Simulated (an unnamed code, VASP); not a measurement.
**PtSe2: VASP beside the unnamed code**

Aim: how closely do two programs agree when they are given the same cell, functional and k mesh? The cell is taken from a series of runs on this material, whose earlier steps may have relaxed, scaled, displaced or heated it; both programs get it as it stands.

Main program and level: unnamed code; plane waves, with VASP 6.6.1 beside it; PBEsol.

## (1) Set-up

The cell holds 3 atoms: 1 Pt and 2 Se. Its edges and angles: a = 3.700 Å, b = 3.700 Å, c = 29.927 Å, α = 90.0°, β = 90.0°, γ = 120.0°. It derives from PtSe2. Vacuum lies along c.

Structure file:

```
Pt Se
1.0
     3.70026    0.00000    0.00000
    -1.85013    3.20452    0.00000
     0.00000    0.00000   29.92720
Pt Se
1 2
Direct
  0.00000 0.00000 0.33414
  0.33333 0.66667 0.37743
  0.66667 0.33333 0.29086
```

## (2) VASP: zone-centre phonons, PBEsol

Second derivatives magnify differences that forces hide, and they need a tight electronic threshold.

Lines of VASP's logs that name or quote its potential files are left out.

INCAR

```
SYSTEM = PtSe2
PREC = Accurate
ENCUT = 500
EDIFF = 1E-08
NELM = 120
ISMEAR = 0
SIGMA = 0.01
LREAL = .FALSE.
ALGO = Normal
GGA = PS
NBANDS = 17
LASPH = .TRUE.
LORBIT = 11
LWAVE = .FALSE.
LCHARG = .FALSE.
ISIF = 2
IBRION = 8
GGA_COMPAT = .FALSE.
EFERMI = MIDGAP
NELMDL = -8
KPAR = 2
```

POSCAR

```
PtSe2
1.0
    3.7002575371      0.0000000000      0.0000000000
   -1.8501287686      3.2045170277      0.0000000000
    0.0000000000      0.0000000000     29.9272000000
Pt Se
1 2
Direct
    0.0000000000      0.0000000000      0.3341441899
    0.3333333333      0.6666666667      0.3774293408
    0.6666666667      0.3333333333      0.2908590390
```

KPOINTS

```
Automatic mesh
0
Gamma
12 12 1
0 0 0
```

Potentials, in the order of the species: Pt and Se (PBE family, release 64).

The run is started by

```console
mpirun -np 2 vasp_std
```

Numbers of over 12 decimals in the logs are rounded to 6 here.

Output:

```text
[banner, memory and clock lines left out]
running    2 mpi-ranks, on    1 nodes
 distrk:  each k-point on    1 cores,    2 groups
 distr:  one band on    1 cores,    1 groups

 POSCAR found type information on POSCAR PtSe
 POSCAR found :  2 types and       3 ions
|                                                                             |
|               ----> ADVICE to this user running VASP <----                  |
|                                                                             |
|     You enforced a specific xc type in the INCAR file but a different       |
|     [... a line on the potential file left out ...]
|     I HOPE YOU KNOW WHAT YOU ARE DOING!                                     |
|                                                                             |

 LDA part: xc-table for (Slater+PW92), standard interpolation
 POSCAR, INCAR and KPOINTS ok, starting setup
 FFT: planning ... GRIDC
 FFT: planning ... GRID_SOFT
 FFT: planning ... GRID
 WAVECAR not read
 entering main loop
       N       E                     dE             d eps       ncg     rms          rms(c)
DAV:   1     0.172728906698E+03    0.17273E+03   -0.66168E+03   646   0.871E+02
DAV:   2     0.335402695700E+01   -0.16937E+03   -0.15993E+03  1093   0.155E+02
DAV:   3    -0.163713581120E+02   -0.19725E+02   -0.19476E+02   805   0.681E+01
DAV:   4    -0.167080223120E+02   -0.33666E+00   -0.33589E+00   877   0.104E+01
DAV:   5    -0.167129437012E+02   -0.49214E-02   -0.49199E-02   887   0.120E+00
DAV:   6    -0.167131131938E+02   -0.16949E-03   -0.16949E-03   942   0.205E-01
DAV:   7    -0.167131190206E+02   -0.58269E-05   -0.58269E-05   984   0.310E-02
DAV:   8    -0.167131191011E+02   -0.80465E-07   -0.80438E-07   897   0.296E-03    0.131E+01
DAV:   9    -0.160004558712E+02    0.71266E+00   -0.49584E+00   741   0.202E+01    0.691E+00
DAV:  10    -0.158538609758E+02    0.14659E+00   -0.15080E+00   725   0.118E+01    0.321E+00
DAV:  11    -0.157844117028E+02    0.69449E-01   -0.13510E-01   795   0.373E+00    0.698E-01
DAV:  12    -0.157815577055E+02    0.28540E-02   -0.29229E-02   932   0.133E+00    0.216E-01
DAV:  13    -0.157816447732E+02   -0.87068E-04   -0.11321E-03   829   0.231E-01    0.216E-01
DAV:  14    -0.157817073132E+02   -0.62540E-04   -0.46352E-05   892   0.589E-02    0.214E-01
[...]
DAV:  26    -0.157817962894E+02   -0.21926E-05   -0.66506E-07   818   0.374E-03    0.276E-03
DAV:  27    -0.157817971995E+02   -0.91011E-06   -0.31827E-08   730   0.930E-04    0.157E-03
DAV:  28    -0.157817977713E+02   -0.57183E-06   -0.58853E-08   823   0.114E-03    0.223E-04
DAV:  29    -0.157817980215E+02   -0.25013E-06   -0.22689E-09   696   0.298E-04    0.448E-05
DAV:  30    -0.157817983006E+02   -0.27911E-06   -0.18129E-09   650   0.127E-04    0.436E-05
DAV:  31    -0.157817984191E+02   -0.11851E-06   -0.36692E-10   628   0.102E-04    0.120E-04
DAV:  32    -0.157817984794E+02   -0.60290E-07    0.21249E-10   642   0.651E-05    0.534E-05
DAV:  33    -0.157817984874E+02   -0.79901E-08    0.65326E-10   678   0.527E-05
   1 F= -.15781798E+02 E0= -.15781798E+02  d E =0.000000E+00
 Linear response reoptimize wavefunctions to high precision
DAV:   1    -0.157817984924E+02   -0.50811E-08    0.75299E-10   583   0.225E-05
DAV:   2    -0.157817984924E+02    0.31832E-10    0.77206E-10   741   0.564E-06
 Linear response DOF=           4
 Linear response progress:
  Degree of freedom:   1/  4
       N       E                     dE             d eps       ncg     rms          rms(c)
RMM:   1    -0.252930218849E+00   -0.25293E+00   -0.24606E-01  2701   0.332E+00
RMM:   2    -0.246145756022E+00    0.67845E-02   -0.78609E-03  2269   0.523E-01    0.213E-01
RMM:   3    -0.245882988819E+00    0.26277E-03   -0.51733E-04  2224   0.134E-01    0.127E-01
RMM:   4    -0.246360837050E+00   -0.47785E-03   -0.82684E-04  2322   0.155E-01    0.236E-02
RMM:   5    -0.246336298181E+00    0.24539E-04   -0.57417E-05  2328   0.468E-02    0.965E-03
RMM:   6    -0.246345027608E+00   -0.87294E-05   -0.63033E-06  2439   0.142E-02    0.171E-03
RMM:   7    -0.246330681207E+00    0.14346E-04   -0.13418E-06  2492   0.620E-03    0.119E-03
RMM:   8    -0.246321390392E+00    0.92908E-05   -0.32434E-07  2468   0.240E-03    0.157E-04
RMM:   9    -0.246320235604E+00    0.11548E-05   -0.24004E-07  2626   0.557E-04    0.150E-04
RMM:  10    -0.246320817297E+00   -0.58169E-06   -0.83872E-08  2585   0.242E-04    0.385E-05
RMM:  11    -0.246321174929E+00   -0.35763E-06   -0.40837E-09  2690   0.700E-05    0.135E-05
RMM:  12    -0.246321324364E+00   -0.14943E-06    0.48120E-09  2548   0.396E-05    0.494E-06
RMM:  13    -0.246321346936E+00   -0.22572E-07    0.46378E-09  2720   0.143E-05    0.357E-06
RMM:  14    -0.246321320499E+00    0.26437E-07   -0.16060E-09  2578   0.805E-06    0.111E-06
RMM:  15    -0.246321313920E+00    0.65795E-08    0.46803E-10  2578   0.690E-06    0.199E-07
 first order change of Fermi-energy  -0.10359E-03
 force on displaced ion       1 direction 1 : -16.411   0.000   0.000
 Linear response progress:
  Degree of freedom:   2/  4
       N       E                     dE             d eps       ncg     rms          rms(c)
RMM:   1    -0.293234902908E+00   -0.29323E+00   -0.24899E-01  1237   0.334E+00
RMM:   2    -0.285663297244E+00    0.75716E-02   -0.80681E-03  1025   0.566E-01    0.222E-01
RMM:   3    -0.285339382919E+00    0.32391E-03   -0.88845E-04  1097   0.165E-01    0.128E-01
RMM:   4    -0.285687334167E+00   -0.34795E-03   -0.65413E-04  1133   0.137E-01    0.426E-02
RMM:   5    -0.285787140232E+00   -0.99806E-04   -0.81510E-05  1139   0.443E-02    0.174E-02
RMM:   6    -0.285775732309E+00    0.11408E-04   -0.49763E-05  1125   0.357E-02    0.426E-03
RMM:   7    -0.285769244656E+00    0.64877E-05   -0.35148E-06  1129   0.107E-02    0.191E-03
RMM:   8    -0.285744380693E+00    0.24864E-04   -0.16730E-07  1154   0.228E-03    0.399E-04
RMM:   9    -0.285746673084E+00   -0.22924E-05   -0.18347E-08  1148   0.518E-04    0.187E-04
RMM:  10    -0.285746272754E+00    0.40033E-06   -0.19963E-08  1156   0.409E-04    0.812E-05
RMM:  11    -0.285746080585E+00    0.19217E-06   -0.28453E-08  1170   0.278E-04    0.781E-05
RMM:  12    -0.285746389279E+00   -0.30869E-06   -0.25172E-08  1177   0.188E-04    0.456E-05
RMM:  13    -0.285746791608E+00   -0.40233E-06   -0.19304E-07  1220   0.180E-04    0.290E-05
RMM:  14    -0.285746589313E+00    0.20230E-06   -0.14684E-07  1211   0.111E-04    0.116E-05
RMM:  15    -0.285746501388E+00    0.87925E-07   -0.12965E-08  1224   0.482E-05    0.796E-06
RMM:  16    -0.285746467803E+00    0.33585E-07    0.40466E-08  1253   0.564E-05    0.533E-06
RMM:  17    -0.285746482990E+00   -0.15187E-07   -0.61336E-08  1229   0.248E-05    0.359E-06
RMM:  18    -0.285746522295E+00   -0.39305E-07   -0.42994E-08  1225   0.168E-05    0.142E-06
RMM:  19    -0.285746517386E+00    0.49085E-08   -0.18926E-08  1097   0.741E-06    0.605E-07
 first order change of Fermi-energy   0.41192E-03
 force on displaced ion       1 direction 3 :  -0.000   0.000 -17.158
 Linear response progress:
  Degree of freedom:   3/  4
       N       E                     dE             d eps       ncg     rms          rms(c)
RMM:   1    -0.757489477389E-01   -0.75749E-01    0.60481E-02  6044   0.151E+00
RMM:   2    -0.749135399152E-01    0.83541E-03   -0.24332E-03  4013   0.251E-01    0.110E-01
RMM:   3    -0.749031724771E-01    0.10367E-04   -0.94117E-05  4121   0.523E-02    0.632E-02
RMM:   4    -0.749350294396E-01   -0.31857E-04   -0.26231E-05  4377   0.349E-02    0.574E-03
RMM:   5    -0.749237763262E-01    0.11253E-04    0.37337E-07  4517   0.591E-03    0.200E-03
RMM:   6    -0.749174685434E-01    0.63078E-05   -0.18973E-07  4532   0.222E-03    0.396E-04
RMM:   7    -0.749185852948E-01   -0.11168E-05   -0.13229E-07  4568   0.732E-04    0.114E-04
RMM:   8    -0.749186692281E-01   -0.83933E-07   -0.92656E-08  4655   0.184E-04    0.574E-05
RMM:   9    -0.749186314216E-01    0.37807E-07   -0.36771E-08  4536   0.750E-05    0.290E-05
RMM:  10    -0.749186194669E-01    0.11955E-07   -0.25970E-08  4468   0.582E-05    0.652E-06
RMM:  11    -0.749186367646E-01   -0.17298E-07   -0.43095E-08  4766   0.162E-05    0.357E-06
RMM:  12    -0.749186554403E-01   -0.18676E-07   -0.18331E-08  4449   0.101E-05    0.144E-06
RMM:  13    -0.749186609239E-01   -0.54837E-08   -0.22525E-08  4421   0.676E-06    0.418E-07
 first order change of Fermi-energy   0.21419E-03
 force on displaced ion       2 direction 1 :  -8.741  -0.000   0.000
 Linear response progress:
  Degree of freedom:   4/  4
       N       E                     dE             d eps       ncg     rms          rms(c)
RMM:   1    -0.116255603240E+00   -0.11626E+00    0.54735E-02  1476   0.146E+00
RMM:   2    -0.115068305828E+00    0.11873E-02   -0.23002E-03  1052   0.256E-01    0.174E-01
RMM:   3    -0.114869115560E+00    0.19919E-03   -0.18044E-04  1161   0.617E-02    0.108E-01
RMM:   4    -0.114775661658E+00    0.93454E-04   -0.15418E-04  1165   0.613E-02    0.250E-02
RMM:   5    -0.114772178742E+00    0.34829E-05   -0.24748E-05  1159   0.246E-02    0.826E-03
RMM:   6    -0.114793459660E+00   -0.21281E-04   -0.15531E-06  1142   0.718E-03    0.295E-03
RMM:   7    -0.114799335283E+00   -0.58756E-05   -0.18193E-07  1172   0.257E-03    0.879E-04
RMM:   8    -0.114800734920E+00   -0.13996E-05   -0.36860E-08  1168   0.102E-03    0.523E-04
RMM:   9    -0.114802333648E+00   -0.15987E-05   -0.13848E-08  1167   0.946E-04    0.277E-04
RMM:  10    -0.114805998592E+00   -0.36649E-05   -0.37355E-08  1143   0.518E-04    0.192E-04
RMM:  11    -0.114809917413E+00   -0.39188E-05   -0.85344E-08  1181   0.573E-04    0.810E-05
RMM:  12    -0.114810885862E+00   -0.96845E-06   -0.11269E-07  1233   0.309E-04    0.462E-05
RMM:  13    -0.114811156498E+00   -0.27064E-06   -0.35634E-07  1204   0.170E-04    0.281E-05
RMM:  14    -0.114811266003E+00   -0.10950E-06   -0.35704E-07  1259   0.166E-04    0.125E-05
RMM:  15    -0.114811298544E+00   -0.32541E-07    0.10264E-07  1245   0.651E-05    0.726E-06
RMM:  16    -0.114811325410E+00   -0.26866E-07   -0.24180E-08  1245   0.448E-05    0.377E-06
RMM:  17    -0.114811340542E+00   -0.15132E-07    0.14651E-08  1196   0.258E-05    0.225E-06
RMM:  18    -0.114811353713E+00   -0.13171E-07   -0.71597E-09  1181   0.189E-05    0.139E-06
RMM:  19    -0.114811361092E+00   -0.73793E-08    0.11097E-09  1112   0.121E-05    0.610E-07
 first order change of Fermi-energy   0.27845E+00
 force on displaced ion       2 direction 3 :  -0.000   0.000 -10.403
 Linear response finished
```

OUTCAR, selected parts (step 2):

```text
ion  position               nearest neighbor table
   1  0.000  0.000  0.334-   2 2.50   3 2.50   2 2.50   3 2.50   2 2.50   3 2.50
   2  0.333  0.667  0.377-   1 2.50   1 2.50   1 2.50
   3  0.667  0.333  0.291-   1 2.50   1 2.50   1 2.50

  LATTYP: Found a hexagonal cell.
 ALAT       =     3.7002575371
 C/A-ratio  =     8.0878694793

 Subroutine GETGRP returns: Found 12 space group operations
 (whereof  6 operations were pure point group operations)

The static configuration has the point symmetry C_3v.
 The point group associated with its full space group is D_3d.

 Found     19 irreducible k-points:

   k-points           NKPTS =     19   k-points in BZ     NKDIM =     19   number of bands    NBANDS=     17

   dimension x,y,z NGX =    28 NGY =   28 NGZ =  224
   dimension x,y,z NGXF=    56 NGYF=   56 NGZF=  448

   ENCUT  =  500.0 eV  36.75 Ry    6.06 a.u.   6.75  6.75 54.56*2*pi/ulx,y,z

   NELECT =      22.0000    total number of electrons

 k-points in reciprocal lattice and weights: Automatic mesh
   0.00000000  0.00000000  0.00000000       0.007
   0.08333333  0.00000000  0.00000000       0.042
   0.16666667  0.00000000  0.00000000       0.042
   0.25000000  0.00000000  0.00000000       0.042
   0.33333333  0.00000000  0.00000000       0.042
   0.41666667  0.00000000  0.00000000       0.042
   0.50000000  0.00000000  0.00000000       0.021
   0.08333333  0.08333333  0.00000000       0.042
   0.16666667  0.08333333  0.00000000       0.083
[...]
0.33333333  0.25000000  0.00000000       0.083
   0.33333333  0.33333333  0.00000000       0.014

 average (electrostatic) potential at core
       1 -77.7545       2 -61.7162       3 -61.7162

  Total        0.0244354      0.0244354      0.0163351     -0.0000000      0.0000000      0.0000000
  in kB        0.1103240      0.1103240      0.0737518     -0.0000000      0.0000000      0.0000000
  external PRESSURE =       0.0981332 kB  Pullay stress =       0.0000000 kB

  energy-cutoff  :      500.00
  volume of cell :      354.86
      direct lattice vectors                 reciprocal lattice vectors
     3.700257537  0.000000000  0.000000000     0.270251460  0.156029753  0.000000000
    -1.850128769  3.204517028  0.000000000     0.000000000  0.312059506  0.000000000
     0.000000000  0.000000000 29.927200000     0.000000000  0.000000000  0.033414419

 POSITION                                       TOTAL-FORCE (eV/Angst)
 -----------------------------------------------------------------------------------
      0.00000      0.00000     10.00000        -0.000000     -0.000000     -0.000000
     -0.00000      2.13634     11.29540         0.000000     -0.000000      0.011753
      1.85013      1.06817      8.70460        -0.000000      0.000000     -0.011753
 -----------------------------------------------------------------------------------
    total drift:                               -0.000000      0.000000     -0.000038

 Eigenvectors and eigenvalues of the dynamical matrix
 ----------------------------------------------------

   1 f  =    6.929565 THz    43.539744 2PiTHz  231.145424 cm-1    28.658367 meV
             X         Y         Z           dx          dy          dz
      0.000000  0.000000 10.000000     0.000000    0.000000    0.669072
     -0.000000  2.136345 11.295403    -0.000000   -0.000000   -0.525520
      1.850129  1.068172  8.704597    -0.000000   -0.000000   -0.525520

   2 f  =    6.777568 THz    42.584717 2PiTHz  226.075341 cm-1    28.029757 meV
             X         Y         Z           dx          dy          dz
      0.000000  0.000000 10.000000    -0.344684    0.573397    0.000000
     -0.000000  2.136345 11.295403     0.270767   -0.450433   -0.000000
      1.850129  1.068172  8.704597     0.270767   -0.450433   -0.000000

   3 f  =    6.777568 THz    42.584717 2PiTHz  226.075341 cm-1    28.029757 meV
             X         Y         Z           dx          dy          dz
      0.000000  0.000000 10.000000     0.573397    0.344684   -0.000000
     -0.000000  2.136345 11.295403    -0.450433   -0.270767    0.000000
      1.850129  1.068172  8.704597    -0.450433   -0.270767    0.000000

   4 f  =    6.154180 THz    38.667850 2PiTHz  205.281332 cm-1    25.451630 meV
             X         Y         Z           dx          dy          dz
      0.000000  0.000000 10.000000    -0.000000   -0.000000    0.000000
     -0.000000  2.136345 11.295403     0.000000    0.000000   -0.707107
      1.850129  1.068172  8.704597    -0.000000   -0.000000    0.707107

   5 f  =    5.360625 THz    33.681801 2PiTHz  178.811209 cm-1    22.169754 meV
             X         Y         Z           dx          dy          dz
      0.000000  0.000000 10.000000    -0.000000   -0.000000    0.000000
     -0.000000  2.136345 11.295403    -0.364306    0.606037   -0.000000
      1.850129  1.068172  8.704597     0.364306   -0.606037    0.000000

   6 f  =    5.360625 THz    33.681801 2PiTHz  178.811209 cm-1    22.169754 meV
             X         Y         Z           dx          dy          dz
      0.000000  0.000000 10.000000     0.000000   -0.000000   -0.000000
     -0.000000  2.136345 11.295403     0.606037    0.364306    0.000000
      1.850129  1.068172  8.704597    -0.606037   -0.364306   -0.000000

   7 f/i=    0.001543 THz     0.009692 2PiTHz    0.051454 cm-1     0.006379 meV
             X         Y         Z           dx          dy          dz
      0.000000  0.000000 10.000000    -0.432960    0.604114   -0.000000
     -0.000000  2.136345 11.295403    -0.275578    0.384516   -0.000000
      1.850129  1.068172  8.704597    -0.275578    0.384516   -0.000000

   8 f/i=    0.001543 THz     0.009692 2PiTHz    0.051454 cm-1     0.006379 meV
             X         Y         Z           dx          dy          dz
      0.000000  0.000000 10.000000     0.604114    0.432960    0.000000
     -0.000000  2.136345 11.295403     0.384516    0.275578    0.000000
      1.850129  1.068172  8.704597     0.384516    0.275578    0.000000

   9 f/i=    0.002038 THz     0.012805 2PiTHz    0.067982 cm-1     0.008429 meV
             X         Y         Z           dx          dy          dz
      0.000000  0.000000 10.000000    -0.000000   -0.000000    0.743197
     -0.000000  2.136345 11.295403    -0.000000   -0.000000    0.473106
      1.850129  1.068172  8.704597    -0.000000   -0.000000    0.473106

 ELASTIC MODULI CONTR FROM IONIC RELAXATION (kBar)
 Direction    XX          YY          ZZ          XY          YZ          ZX
 --------------------------------------------------------------------------------
 XX        -168.4805    -87.4610   -153.8818      0.0000     76.2832     -0.0000
 YY         -87.4610   -168.4805   -153.8818      0.0000    -76.2832      0.0000
 ZZ        -153.8818   -153.8818   -185.0392      0.0000     -0.0000      0.0000
 XY           0.0000      0.0000      0.0000    -40.5098      0.0000     72.7046
 YZ          76.2832    -76.2832     -0.0000      0.0000   -143.6475      0.0000
 ZX          -0.0000      0.0000      0.0000     72.7046      0.0000   -130.4861
 --------------------------------------------------------------------------------
```

(Part 1 of 2 ends here.)

[Lines on the potential files, build, host, timing and source positions are cut from VASP's logs without a mark.]

[Logs are printed without paths, hosts, clocks, repeated set-up lines and the standing remarks that a program may print on its own settings, such as how far it seeks lower states.]

[Hosts, paths, dates, database ids (printed as entryN), source tags and the programs' standing remarks are cut or masked in the printed files.]

[VASP runs that did not converge can be left out without a line of their own.]
